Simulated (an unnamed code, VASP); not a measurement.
# TaV2 (TaV2 in the C11b ordering): VASP beside the unnamed code, part 2 of 2

Wanted: the spread between two codes on one cell, functional and k mesh. The cell is generated by rule, not measured, and may not be a known phase. The cell is taken from a series of runs on this material, whose earlier steps may have relaxed, scaled, displaced or heated it; both programs get it as it stands.

VASP 6.6.1 and the unnamed code.

So far: The structure; the unnamed code: relaxation of cell and atoms, PBEsol.

### Step 3. VASP: relaxation of cell and atoms, PBEsol

Level of this step: VASP Kohn-Sham DFT of a periodic cell, PBEsol, VASP PAW PBE potentials, recommended, no spin polarisation; plane waves and PAW (Ta_pv, V_sv); invented cell (VASP).

The same cell, functional, mesh and smearing now go to VASP, with its own data sets.

Lines of VASP's logs that name or quote its potential files are left out.

File INCAR:

```
PREC = Accurate
ENCUT = 600
EDIFF = 1E-6
ISMEAR = 1
SIGMA = 0.2
LREAL = F
LASPH = T
NELM = 80
ALGO = Normal
ISIF = 3
LWAVE = F
LCHARG = F
GGA = PS
IBRION = 2
NSW = 80
EDIFFG = -0.001
```

File POSCAR:

```
TaV2
1.0
    3.0565359671      0.0000000000     -0.0000016314
    0.0000000000      3.0565359671     -0.0000016314
    1.5282704780      1.5282704780      4.6736582276
Ta V
1 2
Direct
    0.0000000000      0.0000000000      0.0000000000
    0.6777997217      0.6777997217      0.6444005567
    0.3222002783      0.3222002783      0.3555994433
```

File KPOINTS:

```
regular mesh
0
Gamma
  10 10 10
```

Potentials, in the order of the species: Ta_pv and V_sv (PBE family, release 64).

The run is started by

```bash
mpirun -np 1 vasp_std > vasp.out
```

Numbers of over 12 decimals in the logs are rounded to 6 here.

Output:

```text
[banner, memory and clock lines left out]
POSCAR found type information on POSCAR TaV
 POSCAR found :  2 types and       3 ions
|                                                                             |
|                                                                             |
|     You enforced a specific xc type in the INCAR file but a different       |
|     [... a line on the potential file left out ...]
|     I HOPE YOU KNOW WHAT YOU ARE DOING!                                     |
|                                                                             |

 LDA part: xc-table for (Slater+PW92), standard interpolation
 POSCAR, INCAR and KPOINTS ok, starting setup
 FFT: planning ... GRIDC
 FFT: planning ... GRID_SOFT
 FFT: planning ... GRID
 WAVECAR not read
 entering main loop
N       E                     dE             d eps       ncg     rms          rms(c)
DAV:   1     0.512130370026E+03    0.51213E+03   -0.23846E+04  4496   0.207E+03
DAV:   2    -0.113661296523E+02   -0.52350E+03   -0.51980E+03  4536   0.633E+02
DAV:   3    -0.350157164235E+02   -0.23650E+02   -0.22901E+02  6304   0.136E+02
DAV:   4    -0.354607750632E+02   -0.44506E+00   -0.44079E+00  5698   0.174E+01
DAV:   5    -0.354703998354E+02   -0.96248E-02   -0.96104E-02  5854   0.225E+00    0.319E+01
DAV:   6    -0.340001144699E+02    0.14703E+01   -0.44810E+01  6106   0.538E+01    0.109E+01
DAV:   7    -0.324198521867E+02    0.15803E+01   -0.30163E+01  6024   0.320E+01    0.960E+00
DAV:   8    -0.317775547358E+02    0.64230E+00   -0.58119E+00  5998   0.159E+01    0.207E+00
DAV:   9    -0.317614456344E+02    0.16109E-01   -0.16420E-01  5854   0.317E+00    0.522E-01
DAV:  10    -0.317597034684E+02    0.17422E-02   -0.13510E-02  5238   0.110E+00    0.169E-01
DAV:  11    -0.317596334352E+02    0.70033E-04   -0.17381E-03  6602   0.261E-01    0.794E-02
DAV:  12    -0.317595645508E+02    0.68884E-04   -0.56376E-04  5832   0.120E-01    0.240E-02
DAV:  13    -0.317595641010E+02    0.44982E-06   -0.35356E-05  5168   0.434E-02    0.739E-03
DAV:  14    -0.317595627323E+02    0.13687E-05   -0.87975E-06  5016   0.170E-02    0.203E-03
DAV:  15    -0.317595626652E+02    0.67058E-07   -0.46521E-07  3366   0.681E-03
   1 F= -.31759563E+02 E0= -.31761329E+02  d E =-.317596E+02
[... from here on, the cycles between the ionic steps are left out ...]
   2 F= -.31759554E+02 E0= -.31761314E+02  d E =0.822091E-05
   3 F= -.31759581E+02 E0= -.31761344E+02  d E =-.181167E-04
   4 F= -.31759581E+02 E0= -.31761344E+02  d E =-.179954E-04
   5 F= -.31759581E+02 E0= -.31761344E+02  d E =-.180030E-04
   6 F= -.31759581E+02 E0= -.31761344E+02  d E =-.179773E-04
   7 F= -.31759589E+02 E0= -.31761355E+02  d E =-.837446E-05
   8 F= -.31759590E+02 E0= -.31761356E+02  d E =-.890021E-05
   9 F= -.31759590E+02 E0= -.31761356E+02  d E =-.902560E-05
  10 F= -.31759589E+02 E0= -.31761355E+02  d E =-.875620E-05
  11 F= -.31759590E+02 E0= -.31761356E+02  d E =-.898909E-05
  12 F= -.31759590E+02 E0= -.31761356E+02  d E =-.899736E-05
  13 F= -.31759591E+02 E0= -.31761358E+02  d E =-.876987E-06
  14 F= -.31759590E+02 E0= -.31761362E+02  d E =-.171877E-06
  15 F= -.31759590E+02 E0= -.31761362E+02  d E =-.529267E-06
  16 F= -.31759590E+02 E0= -.31761360E+02  d E =-.667961E-06
  17 F= -.31759590E+02 E0= -.31761360E+02  d E =0.307708E-06
  18 F= -.31759590E+02 E0= -.31761360E+02  d E =0.839445E-07
  19 F= -.31759590E+02 E0= -.31761360E+02  d E =-.165421E-06
  20 F= -.31759590E+02 E0= -.31761360E+02  d E =-.578138E-07
  21 F= -.31759590E+02 E0= -.31761360E+02  d E =-.110626E-06
  22 F= -.31759590E+02 E0= -.31761360E+02  d E =-.151122E-07
  23 F= -.31759590E+02 E0= -.31761360E+02  d E =-.125692E-08
  24 F= -.31759590E+02 E0= -.31761360E+02  d E =0.187183E-07
       N       E                     dE             d eps       ncg     rms          rms(c)
DAV:   1    -0.317595902902E+02    0.21555E-08   -0.12321E-08  2298   0.114E-03    0.115E-04
DAV:   2    -0.317595902905E+02   -0.37107E-09   -0.73059E-09  2286   0.562E-04
  25 F= -.31759590E+02 E0= -.31761360E+02  d E =0.172531E-07
[... lines that VASP prints between these steps are left out, but for these:]
 ZBRENT: interpolating
 ZBRENT: interpolating
 ZBRENT: interpolating
 ZBRENT: interpolating
 ZBRENT: interpolating
 ZBRENT: interpolating
 ZBRENT: interpolating
 ZBRENT: accuracy reached
 ZBRENT: can't locate minimum, use default step
 ZBRENT: interpolating
 ZBRENT: bisectioning
 ZBRENT: interpolating
 ZBRENT: interpolating
 ZBRENT: interpolating
 ZBRENT: bisectioning
 ZBRENT: interpolating
 ZBRENT: interpolating
 ZBRENT: interpolating
 reached required accuracy - stopping structural energy minimisation
```

OUTCAR, selected parts (step 3):

```text
 ion  position               nearest neighbor table
   1  0.000  0.000  0.000-   2 2.73   3 2.73   2 2.73   2 2.73   3 2.73   3 2.73   2 2.73   3 2.73
                             3 3.01   2 3.01
   2  0.678  0.678  0.644-   3 2.55   3 2.55   3 2.55   3 2.55   1 2.73   1 2.73   1 2.73   1 2.73
                             1 3.01
   3  0.322  0.322  0.356-   2 2.55   2 2.55   2 2.55   2 2.55   1 2.73   1 2.73   1 2.73   1 2.73
                             1 3.01

----------------------------------------------------------------------------------------

  volume of cell :      43.6633

  direct lattice vectors                    reciprocal lattice vectors
     3.056535967  0.000000000 -0.000001631     0.327167694 -0.000000057 -0.106982714
     0.000000000  3.056535967 -0.000001631    -0.000000057  0.327167694 -0.106982714
     1.528270478  1.528270478  4.673658228     0.000000114  0.000000114  0.213965079

 Following reciprocal coordinates:
            Coordinates               Weight
  0.000000  0.000000  0.000000      1.000000
  0.100000 -0.000000 -0.000000      8.000000
  0.200000 -0.000000 -0.000000      8.000000
  0.300000  0.000000 -0.000000      8.000000
  0.400000  0.000000 -0.000000      8.000000
  0.500000  0.000000 -0.000000      4.000000
  0.100000  0.100000 -0.000000      8.000000
  0.200000  0.100000 -0.000000     16.000000
  0.300000  0.100000 -0.000000     16.000000
  0.400000  0.100000 -0.000000     16.000000
  0.500000  0.100000  0.000000     16.000000
 -0.400000  0.100000 -0.000000     16.000000
 -0.300000  0.100000  0.000000     16.000000
 -0.200000  0.100000  0.000000     16.000000
 -0.100000  0.100000  0.000000      4.000000
  0.200000  0.200000 -0.000000      8.000000
  0.300000  0.200000 -0.000000     16.000000
  0.400000  0.200000 -0.000000     16.000000
  0.500000  0.200000 -0.000000     16.000000
 -0.400000  0.200000 -0.000000     16.000000
[...]
16       6.3183      2.00000
     17       8.4996     -0.06886
     18       8.5001     -0.06876
     19       8.8896     -0.00004
     20       9.2392     -0.00000
     21       9.3900     -0.00000
     22      10.0981     -0.00000

 k-point    16 :       0.2000    0.2000   -0.0000
  band No.  band energies     occupation
      1     -55.0539      2.00000
      2     -54.9156      2.00000
      3     -29.2032      2.00000
      4     -29.1818      2.00000
      5     -29.1355      2.00000
      6     -28.8162      2.00000
      7     -28.7633      2.00000
      8     -28.7201      2.00000
      9     -25.3071      2.00000
     10     -25.2925      2.00000
     11     -25.2881      2.00000
     12       2.8560      2.00000
     13       5.6211      2.00000
     14       6.1127      2.00000
     15       6.1464      2.00000
     16       6.8628      2.00000
     17       7.8137      2.01073
     18       7.8788      2.02946
     19       8.0383      2.04925
     20       8.3753      0.08719
     21      10.3952     -0.00000
     22      10.4528     -0.00000

 k-point    17 :       0.3000    0.2000   -0.0000
  band No.  band energies     occupation
      1     -55.0309      2.00000
      2     -54.9308      2.00000
      3     -29.2399      2.00000
      4     -29.2232      2.00000
      5     -29.0953      2.00000
      6     -28.8651      2.00000
      7     -28.7415      2.00000
      8     -28.7267      2.00000
      9     -25.4211      2.00000
     10     -25.2932      2.00000
     11     -25.2822      2.00000
     12       3.7900      2.00000
     13       5.4809      2.00000
     14       6.1364      2.00000
     15       6.4549      2.00000
     16       6.9689      2.00000
     17       7.5559      2.00002
     18       7.6580      2.00033
     19       7.8733      2.02734
     20       8.1132      1.85785
     21      10.2960     -0.00000
     22      10.7287     -0.00000

 k-point    18 :       0.4000    0.2000   -0.0000
  band No.  band energies     occupation
      1     -55.0037      2.00000
      2     -54.9517      2.00000
      3     -29.2788      2.00000
      4     -29.2551      2.00000
      5     -29.0435      2.00000
      6     -28.9078      2.00000
      7     -28.7364      2.00000
      8     -28.7283      2.00000
      9     -25.5218      2.00000
     10     -25.2841      2.00000
     11     -25.2753      2.00000
     12       4.6861      2.00000
     13       5.2509      2.00000
     14       5.8465      2.00000
     15       6.7394      2.00000
     16       6.9146      2.00000
     17       7.2874      2.00000
     18       7.6322      2.00016
     19       7.9885      2.07081
     20       8.5580     -0.04582
     21       9.9946     -0.00000
     22      10.5373     -0.00000

 [... further k-points ...]

------------------------ aborting loop because EDIFF is reached ----------------------------------------

  FORCE on cell =-STRESS in cart. coord.  units (eV):
  Direction    XX          YY          ZZ          XY          YZ          ZX
  --------------------------------------------------------------------------------------
  augment   168.29912   168.29912   168.05355     0.00015     0.00014     0.00014
  -------------------------------------------------------------------------------------
  Total       -0.0006082     -0.0006082     -0.0016371     -0.0000000     -0.0000000     -0.0000000
  in kB       -0.0223013     -0.0223013     -0.0600312     -0.0000000     -0.0000000     -0.0000000
  external PRESSURE =      -0.0348779 kB  Pullay stress =       0.0000000 kB

 VOLUME and BASIS-vectors are now :
 -----------------------------------------------------------------------------
  energy-cutoff  :      600.00
  volume of cell :       43.69
      direct lattice vectors                 reciprocal lattice vectors
     3.057118365  0.000000000 -0.000001632     0.327105367 -0.000000057 -0.106953781
     0.000000000  3.057118365 -0.000001632    -0.000000057  0.327105367 -0.106953781
     1.528561678  1.528561678  4.674922551     0.000000114  0.000000114  0.213907212

 POSITION                                       TOTAL-FORCE (eV/Angst)
 -----------------------------------------------------------------------------------
      0.00000      0.00000      0.00000         0.000000     -0.000000      0.000000
      3.05712      3.05712      3.01134        -0.000000     -0.000000     -0.000293
      1.52856      1.52856      1.66358         0.000000      0.000000      0.000293
 -----------------------------------------------------------------------------------
    total drift:                                0.000000      0.000000      0.000000

  FREE ENERGIE OF THE ION-ELECTRON SYSTEM (eV)
  ---------------------------------------------------
  free  energy   TOTEN  =       -31.7595902905 eV

  energy  without entropy=      -31.7648991251  energy(sigma->0) =      -31.76135990

 reached required accuracy - stopping structural energy minimisation

[... 6 further parts left out ...]
```

CONTCAR:

```
TaV2
   1.00000000000000
     3.0571183651577711    0.0000000000000002   -0.0000016317108635
     0.0000000000000002    3.0571183651577711   -0.0000016317108635
     1.5285616777036726    1.5285616777036726    4.6749225512986303
  Ta              V
     1     2
Direct
     0.0000000000000000    0.0000000000000000    0.0000000000000000
     0.6779262834630844    0.6779262834630844    0.6441474331738263
     0.3220737165369158    0.3220737165369158    0.3558525668261737
```

### Step 4. Differences

Known differences besides the potentials themselves: the data sets hold 39 valence electrons in the unnamed code (on its default PAW (the set named soft_2) files) and 37 in VASP; the cutoff is 420 eV in the unnamed code and 600 eV in VASP; the unnamed code makes its cores anew for this functional, VASP keeps those of its PBE data sets; the unnamed code adds a Pulay correction to the stress that steers its cell, VASP none. Total energies have different zeros and are not compared.

Compared:

| quantity | unnamed code | VASP | difference |
| --- | --- | --- | --- |
| volume (Å³) | 43.66 | 43.69 | -0.08 % |
| edge a after relaxation, in the typed setting (Å) | 3.056 | 3.057 | -0.03 % |
| edge c after relaxation, in the typed setting (Å) | 5.149 | 5.151 | -0.03 % |

### Step 5. Results

- difference in volume (relaxation of cell and atoms, PBEsol): -0.081 %

The difference in volume is -0.081 % (relaxation of cell and atoms, PBEsol), within the 1.2 % picked in this series as the mark of a large difference, as far as the stopping tolerances let one tell. The data sets hold unlike numbers of valence electrons (39 in the unnamed code and 37 in VASP), so part of the differences may come from the potentials. How closely two codes agree says nothing of how well the functional describes the real material.

[Lines on the potential files, build, host, timing and source positions are cut from VASP's logs without a mark.]

[Logs are printed without paths, hosts, clocks, repeated set-up lines and the standing remarks that a program may print on its own settings, such as how far it seeks lower states.]

[Hosts, paths, dates, database ids (printed as entryN), source tags and the programs' standing remarks are cut or masked in the printed files.]

[VASP runs that did not converge can be left out without a line of their own.]
